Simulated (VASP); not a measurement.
# HoSe (F-43m) in VASP: a series of runs

The runs below take HoSe through single point, with PBE.

Everything below comes from runs of VASP 6.6.1. Logs are shortened: lines on timing, memory, paths and dates and some standing lists are left out, and cuts for length are marked.

## (1) The cell of the first run

It takes space group F-43m (No. 216, cubic). Conventional cell: a = 6.296 Å, b = 6.296 Å, c = 6.296 Å, α = 90.00°, β = 90.00°, γ = 90.00°. Within 3.6 Å of Ho (site symmetry -43m) lie 4 Se at 2.73 Å. Within 3.6 Å of Se (site symmetry -43m) lie 4 Ho at 2.73 Å.

## (2) Single point, PBE, collinear spin, ferromagnetic start

INCAR reads:

```
  ALGO = Normal
  EDIFF = 1E-6
  ENCUT = 600
  GGA = PE
  GGA_COMPAT = False
  ISIF = 2
  ISMEAR = 0
  ISPIN = 2
  LASPH = True
  LCHARG = False
  LMAXMIX = 6
  LORBIT = 11
  LREAL = False
  LWAVE = False
  MAGMOM = 3.63 -0.02
  NBANDS = 24
  NELM = 200
  PREC = Accurate
  SIGMA = 0.05
```

KPOINTS reads:

```
k-points
0
Gamma
  5 5 5
```

POSCAR reads:

```
HoSe
1.0
    0.0000000000      3.1478005300      3.1478005300
    3.1478005300      0.0000000000      3.1478005300
    3.1478005300      3.1478005300      0.0000000000
Ho Se
1 1
Direct
    0.0000000000      0.0000000000      0.0000000000
    0.2500000000      0.2500000000      0.2500000000
```

Potentials or basis: VASP PAW PBE potentials, release 64 (Ho, Se).

Started as:

```sh
cat potpaw_PBE.64/Ho/POTCAR potpaw_PBE.64/Se/POTCAR > POTCAR
mpirun -np 1 vasp_std > vasp.out
```

OUTCAR:

```text
EDIFF = 1E-6
   ENCUT = 600
   GGA = PE
   ISIF = 2
   ISMEAR = 0
   ISPIN = 2
   LASPH = True
   LORBIT = 11
   LREAL = False
   NELM = 200
   PREC = Accurate

 ion  position               nearest neighbor table
   1  0.000  0.000  0.000-   2 2.73   2 2.73   2 2.73   2 2.73
   2  0.250  0.250  0.250-   1 2.73   1 2.73   1 2.73   1 2.73

  LATTYP: Found a face centered cubic cell.
 ALAT       =     6.2956010600

  Lattice vectors:

 A1 = (   0.0000000000,   3.1478005300,   3.1478005300)
 A2 = (   3.1478005300,   0.0000000000,   3.1478005300)
 A3 = (   3.1478005300,   3.1478005300,   0.0000000000)

Analysis of symmetry for initial positions (statically):
=====================================================================
 Subroutine PRICEL returns:
 Original cell was already a primitive cell.

 Routine SETGRP: Setting up the symmetry group for a
 face centered cubic supercell.

 Subroutine GETGRP returns: Found 24 space group operations
 (whereof 24 operations were pure point group operations)
 out of a pool of 48 trial point group operations.

The static configuration has the point symmetry T_d .

Analysis of symmetry for dynamics (positions and initial velocities):
=====================================================================
 Subroutine PRICEL returns:
 Original cell was already a primitive cell.

 Routine SETGRP: Setting up the symmetry group for a
 face centered cubic supercell.

 Subroutine GETGRP returns: Found 24 space group operations
 (whereof 24 operations were pure point group operations)
 out of a pool of 48 trial point group operations.

The dynamic configuration has the point symmetry T_d .

Analysis of structural, dynamic, and magnetic symmetry:
=====================================================================
 Subroutine PRICEL returns:
 Original cell was already a primitive cell.

 Routine SETGRP: Setting up the symmetry group for a
 face centered cubic supercell.

 Subroutine GETGRP returns: Found 24 space group operations
 (whereof 24 operations were pure point group operations)
 out of a pool of 48 trial point group operations.

The overall configuration has the point symmetry T_d .

 Subroutine INISYM returns: Found 24 space group operations
 (whereof 24 operations are pure point group operations),
 and found     1 'primitive' translations

----------------------------------------------------------------------------------------

                                     Primitive cell

  volume of cell :      62.3809

  direct lattice vectors                    reciprocal lattice vectors
     0.000000000  3.147800530  3.147800530    -0.158841069  0.158841069  0.158841069
     3.147800530  0.000000000  3.147800530     0.158841069 -0.158841069  0.158841069
     3.147800530  3.147800530  0.000000000     0.158841069  0.158841069 -0.158841069

  length of vectors
     4.451662201  4.451662201  4.451662201     0.275120801  0.275120801  0.275120801

  position of ions in fractional coordinates (direct lattice)
     0.000000000  0.000000000  0.000000000
     0.250000000  0.250000000  0.250000000

  ion indices of the primitive-cell ions
   primitive index   ion index
                 1           1
                 2           2

----------------------------------------------------------------------------------------

 KPOINTS: k-points

Automatic generation of k-mesh.
 Grid dimensions read from file:
 generate k-points for:    5    5    5

 Generating k-lattice:

  Cartesian coordinates                     Fractional coordinates (reciprocal lattice)
    -0.031768214  0.031768214  0.031768214     0.200000000  0.000000000  0.000000000
     0.031768214 -0.031768214  0.031768214     0.000000000  0.200000000  0.000000000
     0.031768214  0.031768214 -0.031768214     0.000000000  0.000000000  0.200000000

  Length of vectors
     0.055024160  0.055024160  0.055024160

  Shift w.r.t. Gamma in fractional coordinates (k-lattice)
     0.000000000  0.000000000  0.000000000

 Subroutine IBZKPT returns following result:
 ===========================================

 Found     10 irreducible k-points:

 Following reciprocal coordinates:
            Coordinates               Weight
  0.000000  0.000000  0.000000      1.000000
  0.200000  0.000000  0.000000      8.000000
  0.400000  0.000000  0.000000      8.000000
  0.200000  0.200000  0.000000      6.000000
  0.400000  0.200000  0.000000     24.000000
 -0.400000  0.200000  0.000000     24.000000
 -0.200000  0.200000  0.000000     12.000000
  0.400000  0.400000  0.000000      6.000000
 -0.400000  0.400000  0.000000     12.000000
 -0.400000  0.400000  0.200000     24.000000
   k-points           NKPTS =     10   k-points in BZ     NKDIM =     10   number of bands    NBANDS=     24
   number of dos      NEDOS =    301   number of ions     NIONS =      2
   total plane-waves  NPLWV =  46656
   dimension x,y,z NGX =    36 NGY =   36 NGZ =   36
   dimension x,y,z NGXF=    72 NGYF=   72 NGZF=   72
   ions per type =               1   1
   NGX,Y,Z   is equivalent  to a cutoff of  13.44, 13.44, 13.44 a.u.
   NGXF,Y,Z  is equivalent  to a cutoff of  26.89, 26.89, 26.89 a.u.
 SYSTEM =  unknown system
   PREC   = accura    normal or accurate (medium, high low for compatibility)
   ISTART =      0    job   : 0-new  1-cont  2-samecut
   ICHARG =      2    charge: 1-file 2-atom 10-const
   ISPIN  =      2    spin polarized calculation?
   LNONCOLLINEAR =      F non collinear calculations
   LSORBIT =      F    spin-orbit coupling
   LASPH  =      T    aspherical Exc in radial PAW
   ENCUT  =  600.0 eV  44.10 Ry    6.64 a.u.   8.89  8.89  8.89*2*pi/ulx,y,z
   NELM   =    200;   NELMIN=  2; NELMDL= -5     # of ELM steps
   EDIFF  = 0.1E-05   stopping-criterion for ELM
   LREAL  =      F    real-space projection
   EDIFFG = 0.1E-04   stopping-criterion for IOM
   NSW    =      0    number of steps for IOM
   IBRION =     -1    ionic relax: 0-MD 1-quasi-New 2-CG
   NFREE  =      0    steps in history (QN), initial steepest desc. (CG)
   ISIF   =      2    stress and relaxation
   ISYM   =      2    0-nonsym 1-usesym 2-fastsym
   POTIM  = 0.5000    time-step for ionic-motion
   TEBEG  =    0.0;   TEEND  =   0.0 temperature during run
   PSTRESS=    0.0 pullay stress
   NELECT =      27.0000    total number of electrons
   NUPDOWN=      -1.0000    fix difference up-down
   EMIN   =  10.00;   EMAX   =-10.00  energy-range for DOS
   EFERMI =   0.00;   METHOD = LEGACY
   ISMEAR =     0;   SIGMA  =   0.05  broadening in eV -4-tet -1-fermi 0-gaus
   EFERMI_NEDOS =   21; number of points for ismear=-14 and -15
   IALGO  =     38    algorithm
   IMIX   =      4    mixing-type and parameters
     AMIX     =   0.40;   BMIX     =  1.00
     AMIX_MAG =   1.60;   BMIX_MAG =  1.00
  volume/ion in A,a.u.               =      31.19       210.48
  Fermi-wavevector in a.u.,A,eV,Ry     =   1.238356  2.340154 20.864886  1.533526
  Thomas-Fermi vector in A             =   2.372885
   LORBIT       =     11    0 simple, 1 ext, 2 COOP (PROOUT), +10 PAW based schemes
   GGA     = PE    functional components
   LHFCALC =     F    Hartree Fock is set to
   AEXX    =    0.0000 exact exchange contribution
   IVDW    =     0    specifies the selected vdW correction
   LEPSILON=     F    determine dielectric tensor
   LRPA    =     F    only Hartree local field effects (RPA)
 spin polarized calculation
 Gauss-broadening in eV      SIGMA  =   0.05
  energy-cutoff  :      600.00
  volume of cell :       62.38
 maximum number of plane-waves:      2097
   NGX = 17   NGY = 17   NGZ = 17

 number of electron      26.9999996 magnetization       3.3047871

 Free energy of the ion-electron system (eV)
  ---------------------------------------------------
  ext. energy  EPLUGINS =         0.00000000
  ---------------------------------------------------
  free energy    TOTEN  =       -12.88938974 eV

  energy without entropy =      -12.87495032  energy(sigma->0) =      -12.88217003

 E-fermi :   3.2993     XC(G=0):  -8.9692

 val. band max:        3.2856648911   @ k =   0.4000   0.2000   0.0000
 cond. band min:       3.3051620963   @ k =  -0.2000   0.2000   0.0000
 fundamental gap:      0.0194972051
 Fermi energy:         3.2992895666

 spin component 1

 k-point     1 :       0.0000    0.0000    0.0000
  band No.  band energies     occupation
      1     -45.4069      1.00000
      2     -20.4731      1.00000
      3     -20.4731      1.00000
      4     -20.4731      1.00000
      5     -10.9876      1.00000
      6      -0.9923      1.00000
[... 16 lines left out ...]
     23      10.5707      0.00000
     24      10.5707      0.00000
[... 219 lines left out ...]
      1     -45.4035      1.00000
      2     -20.5950      1.00000
      3     -20.5255      1.00000
      4     -20.5058      1.00000
      5     -10.3974      1.00000
      6      -1.6180      1.00000
[... 16 lines left out ...]
     23      10.9731      0.00000
     24      11.9525      0.00000
 Fermi energy:         3.2992895666

 spin component 2

 k-point     1 :       0.0000    0.0000    0.0000
  band No.  band energies     occupation
      1     -43.8862      1.00000
      2     -19.4194      1.00000
      3     -19.4193      1.00000
      4     -19.4193      1.00000
      5     -10.9907      1.00000
      6      -0.8732      1.00000
[... 16 lines left out ...]
     23      10.7705      0.00000
     24      10.7705      0.00000
[... 220 lines left out ...]
      2     -19.5735      1.00000
      3     -19.4828      1.00000
      4     -19.4587      1.00000
      5     -10.3615      1.00000
      6      -1.5385      1.00000
[... 16 lines left out ...]
     23      11.1520      0.00000
     24      12.0855      0.00000

------------------------ aborting loop because EDIFF is reached ----------------------------------------

  FORCE on cell =-STRESS in cart. coord.  units (eV):
  Direction    XX          YY          ZZ          XY          YZ          ZX
  --------------------------------------------------------------------------------------
  -------------------------------------------------------------------------------------
  Total        2.1254802      2.1254802      2.1254802      0.0000000     -0.0000000     -0.0000000
  in kB       54.5903701     54.5903701     54.5903701      0.0000000     -0.0000000     -0.0000000
  external PRESSURE =      54.5903701 kB  Pullay stress =       0.0000000 kB

 VOLUME and BASIS-vectors are now :
 -----------------------------------------------------------------------------
  energy-cutoff  :      600.00
  volume of cell :       62.38
      direct lattice vectors                 reciprocal lattice vectors
     0.000000000  3.147800530  3.147800530    -0.158841069  0.158841069  0.158841069
     3.147800530  0.000000000  3.147800530     0.158841069 -0.158841069  0.158841069
     3.147800530  3.147800530  0.000000000     0.158841069  0.158841069 -0.158841069

 POSITION                                       TOTAL-FORCE (eV/Angst)
 -----------------------------------------------------------------------------------
      0.00000      0.00000      0.00000         0.000000      0.000000      0.000000
      1.57390      1.57390      1.57390        -0.000000     -0.000000     -0.000000
 -----------------------------------------------------------------------------------
    total drift:                                0.000000      0.000000     -0.000000

  FREE ENERGIE OF THE ION-ELECTRON SYSTEM (eV)
  ---------------------------------------------------
  free  energy   TOTEN  =       -12.8893897371 eV

  energy  without entropy=      -12.8749503211  energy(sigma->0) =      -12.88217003

 total charge

# of ion       s       p       d       f       tot
--------------------------------------------------
    1        2.062   5.754   0.408  10.391  18.615
    2        1.439   2.530   0.023   0.000   3.992
--------------------------------------------------
tot          3.501   8.284   0.431  10.391  22.607

 magnetization (x)

# of ion       s       p       d       f       tot
--------------------------------------------------
    1        0.001  -0.031  -0.009   3.412   3.373
    2       -0.002  -0.010  -0.004   0.000  -0.016
--------------------------------------------------
tot         -0.001  -0.041  -0.013   3.412   3.357
```

Run time: 1.9 min. Hardware: 1 thread of Intel Xeon (Emerald Rapids), shared host; peak memory 0.26 GiB.

What came out:

- Free energy: -12.8894 eV
- Pressure: 5.5 GPa
- Net moment: 3.30 μB per cell
- Site moments: Ho +3.37; Se -0.02 μB
- Valence electrons inside the program's atomic spheres: Ho 18.61; Se 3.99

Levels at points of the mesh, in eV from the Fermi level:
Spin up:
```csv
k point,band 12,band 13,band 14,band 15,band 16,band 17,band 18,band 19
"(0.00, 0.00, 0.00)",-3.16,-2.49,-2.49,-2.49,-0.20,1.88,1.88,5.06
```
Spin down:
```csv
k point,band 8,band 9,band 10,band 11,band 12,band 13,band 14,band 15,band 16,band 17
"(0.00, 0.00, 0.00)",-4.17,-0.86,-0.86,-0.86,-0.72,0.07,0.07,0.07,0.92,2.15
```

Caveat: the magnetic or orbital state may not be the lowest; the cell stands under pressure; spin-orbit coupling is left out, which moves the levels of the heavy elements; semilocal functionals describe open f shells poorly, which spoils levels, moments and volumes.

## (3) Single point, PBE, collinear spin, ferromagnetic start

INCAR reads:

```
SYSTEM = HoSe
ALGO = Normal
EDIFF = 1E-6
ENCUT = 600
GGA = PE
GGA_COMPAT = .FALSE.
ISIF = 2
ISMEAR = 0
ISPIN = 2
LASPH = .TRUE.
LCHARG = .TRUE.
LELF = .TRUE.
LMAXMIX = 6
LORBIT = 11
LREAL = .FALSE.
LVHAR = .TRUE.
LWAVE = .FALSE.
MAGMOM = 3.77 -0.02
NBANDS = 24
NELM = 200
PREC = Accurate
SIGMA = 0.05
```

KPOINTS reads:

```
k-points
0
G
  5 5 5
  0 0 0
```

POSCAR is that of step 2.

Potentials or basis: VASP PAW PBE potentials, release 64 (Ho, Se).

Started as:

```sh
cat potpaw_PBE.64/Ho/POTCAR potpaw_PBE.64/Se/POTCAR > POTCAR
mpirun -np 1 vasp_std > vasp.out
```

OUTCAR:

```text
SYSTEM = HoSe
   EDIFF = 1E-6
   ENCUT = 600
   GGA = PE
   ISIF = 2
   ISMEAR = 0
   ISPIN = 2
   LASPH = .TRUE.
   LORBIT = 11
   LREAL = .FALSE.
   NELM = 200
   PREC = Accurate

 ion  position               nearest neighbor table
   1  0.000  0.000  0.000-   2 2.73   2 2.73   2 2.73   2 2.73
   2  0.250  0.250  0.250-   1 2.73   1 2.73   1 2.73   1 2.73

  LATTYP: Found a face centered cubic cell.
 ALAT       =     6.2956010600

  Lattice vectors:

 A1 = (   0.0000000000,   3.1478005300,   3.1478005300)
 A2 = (   3.1478005300,   0.0000000000,   3.1478005300)
[... 736 lines left out ...]

 VOLUME and BASIS-vectors are now :
 -----------------------------------------------------------------------------
  energy-cutoff  :      600.00
  volume of cell :       62.38
      direct lattice vectors                 reciprocal lattice vectors
     0.000000000  3.147800530  3.147800530    -0.158841069  0.158841069  0.158841069
     3.147800530  0.000000000  3.147800530     0.158841069 -0.158841069  0.158841069
     3.147800530  3.147800530  0.000000000     0.158841069  0.158841069 -0.158841069

 POSITION                                       TOTAL-FORCE (eV/Angst)
 -----------------------------------------------------------------------------------
      0.00000      0.00000      0.00000        -0.000000     -0.000000     -0.000000
      1.57390      1.57390      1.57390         0.000000      0.000000      0.000000
 -----------------------------------------------------------------------------------
    total drift:                               -0.000000     -0.000000     -0.000000

  FREE ENERGIE OF THE ION-ELECTRON SYSTEM (eV)
  ---------------------------------------------------
  free  energy   TOTEN  =       -12.8893889158 eV

  energy  without entropy=      -12.8749629138  energy(sigma->0) =      -12.88217591

 total charge

# of ion       s       p       d       f       tot
--------------------------------------------------
    1        2.062   5.754   0.408  10.390  18.615
    2        1.439   2.530   0.023   0.000   3.992
--------------------------------------------------
tot          3.501   8.284   0.431  10.390  22.606

 magnetization (x)

# of ion       s       p       d       f       tot
--------------------------------------------------
    1        0.001  -0.031  -0.009   3.412   3.373
    2       -0.002  -0.010  -0.004   0.000  -0.016
--------------------------------------------------
tot         -0.001  -0.041  -0.013   3.412   3.358
```

Wall time 81 s (1 thread of Intel Xeon (Emerald Rapids), shared host); peak memory 0.26 GiB.

Results:

```yaml
Free_energy: -12.8894 eV
Pressure: 5.5 GPa
Net_moment: 3.30 μB per cell
Site_moments: Ho +3.37; Se -0.02 μB
Valence_electrons_inside_the_program's_atomic_spheres: Ho 18.61; Se 3.99
```

Levels at points of the mesh, in eV from the Fermi level:
Spin up:
| k point | band 11 | band 12 | band 13 | band 14 | band 15 | band 16 | band 17 | band 18 | band 19 | band 20 |
| --- | --- | --- | --- | --- | --- | --- | --- | --- | --- | --- |
| (0.00, 0.00, 0.00) | -3.16 | -3.16 | -2.49 | -2.48 | -2.48 | -0.20 | 1.88 | 1.88 | 5.06 | 5.06 |
Spin down:
```csv
k point,band 9,band 10,band 11,band 12,band 13,band 14,band 15,band 16
"(0.00, 0.00, 0.00)",-0.86,-0.86,-0.86,-0.72,0.07,0.07,0.07,0.92
```

Caveat: the magnetic or orbital state may not be the lowest; the cell stands under pressure; spin-orbit coupling is left out, which moves the levels of the heavy elements; semilocal functionals describe open f shells poorly, which spoils levels, moments and volumes.
